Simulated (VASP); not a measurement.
Level of theory: PW91 GGA, VASP's PBE PAW potentials (set 64) (plane waves; VASP).

VASP ran on this input.

### POSCAR
```
Bi
1
    4.2302368846    -2.2948430446     0.0093299747
    4.2302368846     2.2948430446     0.0093299747
    2.9769973695     0.0000000000     3.7813730783
Bi
2
Direct
  0.2342816945   0.2342816945   0.2342816945
  0.7657183055   0.7657183055   0.7657183055
```

INCAR:
```
SYSTEM = Bi
PREC = Accurate
ENCUT = 520
EDIFF = 1E-7
NELM = 100
ALGO = Normal
LREAL = .FALSE.
LASPH = .TRUE.
ISMEAR = 0
SIGMA = 0.05
GGA = 91
LMAXMIX = 4
LWAVE = .FALSE.
LCHARG = .FALSE.
LORBIT = 11
ICHARG = 11
```

KPOINTS:
```
k-points along high-symmetry lines
12
Line-mode
Reciprocal
  0.000000   0.000000   0.000000 ! GAMMA
 -0.500000  -0.500000  -0.500000 ! T

 -0.500000  -0.500000  -0.500000 ! T
 -0.240257  -0.759743  -0.500000 ! H_2

  0.240257  -0.500000  -0.240257 ! H_0
 -0.000000  -0.500000   0.000000 ! L

 -0.000000  -0.500000   0.000000 ! L
  0.000000   0.000000   0.000000 ! GAMMA

  0.000000   0.000000   0.000000 ! GAMMA
  0.370129  -0.370129   0.000000 ! S_0

 -0.000000  -0.629871  -0.370129 ! S_2
  0.000000  -0.500000  -0.500000 ! F

  0.000000  -0.500000  -0.500000 ! F
  0.000000   0.000000   0.000000 ! GAMMA
```

POTCAR, in this order: Bi_d (PBE.64 set). Program: vasp_std. Read from the step before: CHGCAR.

The resulting files:

File OSZICAR:
```
       N       E                     dE             d eps       ncg     rms          rms(c)
DAV:   1     0.295536726154E+03    0.29554E+03   -0.16663E+04  3192   0.187E+03
DAV:   2     0.182428258517E+02   -0.27729E+03   -0.27277E+03  3213   0.449E+02
DAV:   3    -0.540081998466E+01   -0.23644E+02   -0.22829E+02  3794   0.155E+02
DAV:   4    -0.620929307587E+01   -0.80847E+00   -0.80571E+00  3578   0.311E+01
DAV:   5    -0.625004939915E+01   -0.40756E-01   -0.40754E-01  4439   0.635E+00
DAV:   6    -0.625102064104E+01   -0.97124E-03   -0.97124E-03  4276   0.849E-01
DAV:   7    -0.625104027476E+01   -0.19634E-04   -0.19634E-04  4464   0.112E-01
DAV:   8    -0.625104063304E+01   -0.35828E-06   -0.35849E-06  4330   0.162E-02
DAV:   9    -0.625104063770E+01   -0.46662E-08   -0.49879E-08  2329   0.234E-03
   1 F= -.62510406E+01 E0= -.62503903E+01  d E =-.130068E-02
```

File OUTCAR:
```
 val. band max:        5.7969551888   @ k =  -0.3819  -0.6181  -0.5000

 cond. band min:       5.8153749561   @ k =  -0.4055  -0.5945  -0.5000



 k-point     1 :       0.0000    0.0000    0.0000
  band No.  band energies     occupation
      1     -16.9731      2.00000
      2     -16.9731      2.00000
      3     -16.8367      2.00000
      4     -16.8367      2.00000
      5     -16.8239      2.00000
      6     -16.6739      2.00000
      7     -16.6642      2.00000
      8     -16.6642      2.00000
      9     -16.5528      2.00000
     10     -16.5528      2.00000
     11      -6.9621      2.00000
     12      -1.7237      2.00000
     13       4.4006      2.00000
     14       4.7210      2.00000
     15       4.7211      2.00000
     16       8.3117      0.00000
     17       8.7236      0.00000
     18       8.7236      0.00000
     19      11.4734      0.00000

 k-point     2 :      -0.0455   -0.0455   -0.0455
  band No.  band energies     occupation
      1     -16.9718      2.00000
      2     -16.9718      2.00000
      3     -16.8362      2.00000
      4     -16.8362      2.00000
      5     -16.8233      2.00000
      6     -16.6744      2.00000
      7     -16.6646      2.00000
      8     -16.6646      2.00000
      9     -16.5542      2.00000
     10     -16.5542      2.00000
     11      -6.9474      2.00000
     12      -1.7655      2.00000
     13       4.4179      2.00000
     14       4.7274      2.00000
     15       4.7274      2.00000
     16       8.2619      0.00000
     17       8.6706      0.00000
     18       8.6706      0.00000
     19      11.2761      0.00000

 k-point     3 :      -0.0909   -0.0909   -0.0909
  band No.  band energies     occupation
      1     -16.9679      2.00000
      2     -16.9679      2.00000
      3     -16.8345      2.00000
      4     -16.8345      2.00000
      5     -16.8217      2.00000
      6     -16.6759      2.00000
      7     -16.6660      2.00000
      8     -16.6660      2.00000
...
```

The density is held fixed in this step, so its total energy and stress have no physical meaning. Unless said otherwise, spin-orbit coupling is left out, though it shifts the bands of the heavy elements here.

The crystal is Bi in the a7 structure, a semimetal. The small distance between the printed band edges is no band gap: they are only the nearest levels below and above the Fermi level at the k-points of the path. It was relaxed first.
